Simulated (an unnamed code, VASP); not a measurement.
# Cross-check of PbC between VASP and the unnamed code

One calculation is typed for both programs; each brings its own data sets. How far apart do they land? The cell is generated by rule, not measured, and may not be a known phase. The cell is taken from a series of runs on this material, whose earlier steps may have relaxed, scaled, displaced or heated it; both programs get it as it stands.

Method: plane waves, with VASP 6.6.1 beside it; PBEsol, in the unnamed code.

The structure was built from a prototype and need not be the compound's stable phase.

### Step 1. The structure

The structure is hexagonal, space group P6_3/mmc (No. 194). Conventional cell: a = 3.493 Å, b = 3.493 Å, c = 6.240 Å, α = 90.00°, β = 90.00°, γ = 120.00°. Nearest to Pb lie 6 C at 2.55 Å. Nearest to C lie 6 Pb at 2.55 Å. Farther neighbours are not listed.

### Step 2. The unnamed code: zone-centre phonons, PBEsol

The unnamed code runs on its default PAW (the set named soft_2) files.

Second derivatives magnify differences that forces hide, and they need a tight electronic threshold.

Contents of input.yaml:

```yaml
crystal:
  lattice:
    - [3.4934074506, 0.0, 0.0]
    - [-1.7467037253, 3.025379598, 0.0]
    - [0.0, 0.0, 6.2396144633]
  atoms:
    - { symbol: Pb, position: [0.0, 0.0, 0.0] }
    - { symbol: Pb, position: [0.0, 0.0, 0.5] }
    - { symbol: C, position: [0.3333333333, 0.6666666667, 0.25] }
    - { symbol: C, position: [0.6666666667, 0.3333333333, 0.75] }
kpoints:
  mp_grid: { grid: [12, 12, 6] }
hamiltonian:
  xc: pbesol
scf:
  occupations: { method: methfessel_paxton, width: 0.15 }
output:
  eigenvalues: true
phonons:
  method: dfpt
  qmesh: [3, 3, 1]
  temperatures: { t_max: 1000, t_step: 50 }
  qpath:
    path:
      - [[0.0, 0.0, 0.0], [0.5, 0.0, 0.0], [0.33333333, 0.33333333, 0.0], [0.0, 0.0, 0.0], [0.0, 0.0, 0.5], [0.5, 0.0, 0.5], [0.33333333, 0.33333333, 0.5], [0.0, 0.0, 0.5]]
      - [[0.5, 0.0, 0.5], [0.5, 0.0, 0.0]]
      - [[0.33333333, 0.33333333, 0.5], [0.33333333, 0.33333333, 0.0]]
    npoints: 10
```

The run is started by

```
> dft run input.yaml --threads 4 --pin off --max-ram 7168MiB --backend cpu --events-out ev --progress --plain --runs-dir out
```

Numbers of over 12 decimals in the logs are rounded to 6 here.

Log:

```text
Engine: dft, aarch64-unknown-linux-gnu
Pseudopotentials: kind: paw
Pseudopotential: Pb, paw, valence charge 14, recommended cutoff 420 eV (normal), Pb.paw
Pseudopotential: C, paw, valence charge 4, recommended cutoff 420 eV (normal), C.paw
Functional definition: PBEsol
  exchange = pbesol_x
  correlation = pbesol_c
Crystal: 4 atoms, lattice volume = 65.946 Å³
Basis set: ecut = 420 eV, 1287 PW (Γ), exchange–correlation on 48×48×96 points (8 copies of the dense FFT grid, shifted against one another)
Bands: 22, of which v1, the nominal top of the filled ones, is band 18 counted from 1 (17 counted from 0)
Symmetry: 24 space group operations
k-points: 76 of 864
Non-local potential: Pb, projectors of the file, l = 0: 2, l = 1: 2, l = 2: 2, l = 3: 2
Non-local potential: C, projectors of the file, l = 0: 2, l = 1: 2, l = 2: 1
PAW form: soft (Blöchl's): semilocal exchange-correlation on the pseudo side does not see the compensation charge
PAW frozen core: Pb, regenerated for the run's functional, and the local potential with it (the file was generated under x = pbe(κ = 0.804, μ = 0.219515), c = pbe(β = 0.066725))
PAW frozen core: C, regenerated for the run's functional, and the local potential with it (the file was generated under x = pbe(κ = 0.804, μ = 0.219515), c = pbe(β = 0.066725))
PAW one-centre angular grid: Pb, 590 points (default); XC on 64 Gauss nodes
PAW one-centre angular grid: C, 110 points (default); XC on 64 Gauss nodes
Initial density: superposition of atomic densities (neutral atoms: chi_scale 0, normalization atom), corrected by the library's trained network
Initial wavefunctions: pseudopotential atomic-orbital guess
Functional: x = pbesol(κ = 0.804, μ = 0.123457), c = pbesol(β = 0.046)
SCF iter   1: F=—  HF=-23995.582484 eV  |F-HF|=—  |Δ(HF+E_count)|=         —  Δρ=1.22e-2  dr2=1.38e-1  ethr=1.77e-3  ⟨swp⟩=5.6  Hψ=8037  notcnv=0
preconditioner: auto → Kerker (q_TF=auto, 2.466 Å⁻¹)  [metal: Δε(μ)=0.031 eV  Ē_g=14.572 eV  σ=0.150 eV  W_gap=0.17  n_scr=22 (ndim 8)  ℏωp=27.4 eV  f_vac=0.000  D(μ)=2.33/eV (n_scr^D=22)]
SCF iter   2: F=—  HF=-23995.552458 eV  |F-HF|=—  |Δ(HF+E_count)|=   3.00e-2  S|Δr|=    0.00e0  Δρ=5.73e-3  dr2=3.20e-2  ethr=3.84e-4  ⟨swp⟩=1.1  Hψ=2287  notcnv=0
SCF iter   3: F=—  HF=-23995.543945 eV  |F-HF|=—  |Δ(HF+E_count)|=   8.51e-3  S|Δr|=    0.00e0  Δρ=7.75e-4  dr2=3.80e-4  ethr=8.90e-5  ⟨swp⟩=2.0  Hψ=2107  notcnv=0
SCF iter   4: F=—  HF=-23995.543983 eV  |F-HF|=—  |Δ(HF+E_count)|=   3.77e-5  S|Δr|=    0.00e0  Δρ=1.75e-4  dr2=2.65e-5  ethr=1.06e-6  ⟨swp⟩=2.0  Hψ=2183  notcnv=0
SCF iter   5: F=—  HF=-23995.543988 eV  |F-HF|=—  |Δ(HF+E_count)|=   5.20e-6  S|Δr|=    0.00e0  Δρ=6.00e-5  dr2=3.29e-6  ethr=7.36e-8  ⟨swp⟩=2.1  Hψ=1991  notcnv=0
SCF iter   6: F=—  HF=-23995.543989 eV  |F-HF|=—  |Δ(HF+E_count)|=   1.39e-6  S|Δr|=    0.00e0  Δρ=1.01e-5  dr2=8.89e-8  ethr=9.14e-9  ⟨swp⟩=2.2  Hψ=2118  notcnv=0
SCF iter   7: F=—  HF=-23995.543989 eV  |F-HF|=—  |Δ(HF+E_count)|=   4.24e-9  S|Δr|=    0.00e0  Δρ=2.10e-6  dr2=2.48e-9  ethr=2.47e-10  ⟨swp⟩=2.6  Hψ=2817  notcnv=0
SCF iter   8: F=—  HF=-23995.543989 eV  |F-HF|=—  |Δ(HF+E_count)|=  7.13e-10  S|Δr|=    0.00e0  Δρ=3.60e-7  dr2=6.55e-11  ethr=6.88e-12  ⟨swp⟩=2.4  Hψ=2509  notcnv=0
SCF iter   9: F=-23995.543989 eV  HF=-23995.543989 eV  |F-HF|=7.28e-12  |Δ(HF+E_count)|=  2.91e-11  S|Δr|=    0.00e0  Δρ=6.29e-8  dr2=2.48e-12  ethr=1.00e-12  ⟨swp⟩=8.1  Hψ=9903  notcnv=0
SCF 1 converged in 9 iterations: F = -23995.543989 eV  dr2 = 2.48e-12
  greatest PAW one-centre occupation: 0.981 electrons in one spin orbital (limit 2), on the Pb atom at site 1 (counted from 0), in its partial waves of l = 2
phonons: the bands overlap, so this run is a metal and interpolates without the dipole-dipole term. If the crystal is really an insulator or semiconductor, its LO-TO splitting is missing
NSCF: frozen V_eff on 76 k-points
NSCF: frozen V_eff on 242 k-points
DFPT response loops at q = (0, 0, 0) (fractional): preconditioner auto → Kerker (q_TF=auto, 2.466 Å⁻¹) (partly filled bands, converged f_vac=0.000); β = 1.00, the filter's whole step (`scf.mixing.beta` (0.50) is not read by the response loops under this deck's `scf.mixing.preconditioner`; to damp them name `kerker` or `kerker_dos`, under which they read `scf.mixing.beta`, and type it under 1.00, their step now; both keys bind the ground state too); Broyden in place of MSR1
NSCF: frozen V_eff on 936 k-points
DFPT response loops at q = (0, 0.333333, 0) (fractional): mixed as the last ones told, above
NSCF: frozen V_eff on 888 k-points
DFPT response loops at q = (0.333333, 0.333333, 0) (fractional): mixed as the last ones told, above
SCF converged after 9 iterations
Stability not checked: this state was not tested for a lower state beside it, because cold or Methfessel-Paxton smearing, or corrected tetrahedra, fill the levels in a way that the test cannot read (fill_not_monotonic; see scf.lower_state_search)
Free energy (F): -23995.543989 eV
Harris-Foulkes:  -23995.543989 eV  (|F-HF|=7.28e-12)
Internal energy: -23995.543609 eV  (E = F + TS)
E sigma→0 (E₀):  -23995.543894 eV
Entropy (-TS):   -0.000381 eV (-0.095 meV/atom)
Fermi energy:    11.835327 eV
Step filling:    the computed levels leave a gap of 0.0000 eV = 0.0 smearing widths at the electron count; against every level under it full and every level over it empty, smearing changes F+E_penalty+E_count by +0.671 meV and its σ→0 estimate by +0.766 meV
--- Per-component energies (eV) ---
  E_band       = 10.784071
  E_kinetic    = 744.220262
  E_local      = -1963.196318  (includes V_loc(G=0)·N_el)
  E_nonlocal   = 761.949084
  E_hartree    = 769.462304
  E_xc         = -528.825756
  E_vxc        = -378.640806  (∫ρ·V_xc dr)
  E_paw        = -20706.791375  (= ΣΔE_a)
  E_vpaw       = -692.472819  (= ΣTr[D̂ρ^β])
  E_aug_tail   = 0.000107  (compensation charges beyond the density's cutoff)
  E_ewald      = -3072.528351
  E_core_change = 0.166434  (= ΣΔE_core)
  E_smearing   = -0.000381  (= −TS)
  E_closure    = -0.000000  (closes the sum)
  Σ components = -23995.543989   (vs F -23995.543989, Δ=0.00e0)
--- Band table (eV; the first three rows and the last of 76) ---
  k-point 0: bands = [... 14 lower, 10.7257, 11.5882, 11.5882, 12.5203, 12.5203, 14.4016, 16.3947, 18.2829]
  k-point 1: bands = [... 14 lower, 11.6390, 11.6529, 11.6529, 12.4612, 12.4612, 14.3685, 16.4097, 18.3365]
  k-point 2: bands = [... 14 lower, 11.8291, 11.8291, 12.2969, 12.2969, 12.7017, 14.1401, 16.6203, 18.2272]
  k-point 75: bands = [... 14 lower, 7.4386, 7.4386, 11.6462, 11.6462, 12.3675, 12.3675, 14.3626, 14.3626]
--- Phonons (Γ-DFPT): 4 representative perturbations + reference (Σ response iterations 13) ---
  ASR residual: 2.549e-5 → 0.000e0 eV/Å²; symmetrization residual: 1.862e-6 eV/Å²
  ASR residual per site (eV/Å²): 4.88e-6 4.88e-6 2.55e-5 2.55e-5
  Γ frequencies (cm⁻¹): 0.00 0.00 0.00 28.24 28.24 148.52 161.23 252.24 252.24 257.77 258.02 258.02
--- Phonons (arbitrary-q DFPT): 3 irreducible q on the 3×3×1 mesh ---
  q = [0.0000, 0.0000, 0.0000] (star 1, of the zone-centre solve; hermiticity 4.16e-7, symmetrization 4.38e-12): -0.00 0.00 0.00 28.24 28.24 148.52 161.23 252.24 252.24 257.77 258.02 258.02
  q = [0.0000, 0.3333, 0.0000] (star 6, 6 solved perturbations in 2340 linear systems a pass and spin channel, the states on 468 of 864 k-point pairs; hermiticity 5.16e-7, symmetrization 5.53e-9): 24.20 57.35 59.51 92.27 111.58 130.33 142.06 267.53 279.19 293.54 305.53 338.75
  q = [0.3333, 0.3333, 0.0000] (star 2, 4 solved perturbations in 1042 linear systems a pass and spin channel, the states on 444 of 864 k-point pairs; hermiticity 5.27e-6, symmetrization 1.17e-6): 19.62 90.00 90.00 102.54 102.54 136.87 199.10 199.10 278.06 324.17 342.41 342.41
  sum rule: each row above includes the acoustic sum rule's correction from the zone centre's row sums; it moved no ω² by more than (0.76 cm⁻¹)²
  mesh force constants: q→R imaginary residual 0.00e0; ASR residual 2.549e-5 → 0.000e0 eV/Å²; symmetrization residual 5.329e-15 eV/Å²
  interpolated dispersion: 93 rows × 12 modes
  density of states and harmonic sums: on the 21×21×10 q-mesh, interpolated from the force constants of a 3×3×1 supercell (no non-analytic term)
  largest difference from the sums on the solved wave vectors: F 1.49e-2 eV, S 4.35e-5 and C_V 2.87e-5 eV/K
  zero-point energy: 0.131528 eV/cell   skipped modes (ω ≤ 0): 3   left out of the sums: 5.67e-5 of the cell's modes: C_V's classical limit lies that fraction below 3 k_B per atom; for a crystal, a wire or a layer, F and S can be off by more, and a phonons.interpolated_qmesh denser along its periods is the remedy for the sampling
```

The job ended after 2.5 min (4 threads of Arm Neoverse V2, shared host).

The column dr2 measures how far the density is from self-consistency, as an energy; F and HF (Harris–Foulkes) agree once it is small.

(Part 1 of 2 ends here.)

[Lines on the potential files, build, host, timing and source positions are cut from VASP's logs without a mark.]

[Logs are printed without paths, hosts, clocks, repeated set-up lines and the standing remarks that a program may print on its own settings, such as how far it seeks lower states.]

[Hosts, paths, dates, database ids (printed as entryN), source tags and the programs' standing remarks are cut or masked in the printed files.]

[VASP runs that did not converge can be left out without a line of their own.]
